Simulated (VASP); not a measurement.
A convergence study with VASP on AuZn (CsCl type): a few settings are varied, all else stays as given below, so the limit is that of these other settings. The cell's lengths are 1 % over those of the tabulated start and one atom is moved, so it is off equilibrium.

```xyz
2
Lattice="3.1815 0.0000 0.0000 0.0000 3.1815 0.0000 0.0000 0.0000 3.1815" Properties=species:S:1:pos:R:3 pbc="T T T"
Zn     1.5908     1.5908     1.5908
Au     0.0606     0.0000     0.0000
```

Computed with PBE GGA, VASP's PBE PAW potentials (set 64) (plane waves; VASP). The last row used: ADDGRID = .TRUE., 500 eV cut-off, 13×13×13 Γ-centred mesh, first-order Methfessel-Paxton smearing of 0.10 eV, potentials Zn Au.

```tsv
setting	E (eV/atom)	pressure (GPa)	largest force (eV/Å)	plane waves
ADDGRID = unset, ENCUT = 200, PREC = Low	-2.1144	-54.25	0.177	216
ADDGRID = unset, ENCUT = 200, PREC = Normal	-2.1102	-54.78	0.178	216
ADDGRID = .TRUE., ENCUT = 200, PREC = Normal	-2.1092	-54.73	0.178	216
ADDGRID = .TRUE., ENCUT = 200, PREC = Accurate	-2.1064	-54.85	0.178	216
ADDGRID = unset, ENCUT = 300, PREC = Low	-2.3786	0.80	0.187	392
ADDGRID = unset, ENCUT = 300, PREC = Normal	-2.3738	0.45	0.188	392
ADDGRID = .TRUE., ENCUT = 300, PREC = Normal	-2.3736	0.41	0.188	392
ADDGRID = .TRUE., ENCUT = 300, PREC = Accurate	-2.3734	0.39	0.188	392
ADDGRID = unset, ENCUT = 400, PREC = Low	-2.3747	0.96	0.189	603
ADDGRID = unset, ENCUT = 400, PREC = Normal	-2.3695	0.59	0.190	603
ADDGRID = .TRUE., ENCUT = 400, PREC = Normal	-2.3695	0.54	0.191	603
ADDGRID = .TRUE., ENCUT = 400, PREC = Accurate	-2.3694	0.53	0.191	603
ADDGRID = unset, ENCUT = 500, PREC = Low	-2.3753	1.23	0.189	840
ADDGRID = unset, ENCUT = 500, PREC = Normal	-2.3700	0.82	0.191	840
ADDGRID = .TRUE., ENCUT = 500, PREC = Normal	-2.3700	0.82	0.191	840
ADDGRID = .TRUE., ENCUT = 500, PREC = Accurate	-2.3700	0.81	0.191	840
```

Left out are rungs that failed or repeat a setting and relaxations that didn't move; long series are thinned to 24 rows.

The compound is AuZn in the CsCl type structure. The cell was not relaxed at this level, it is distorted from the ideal structure. The electron count is odd and the run is not spin-polarised, which forces a metal.
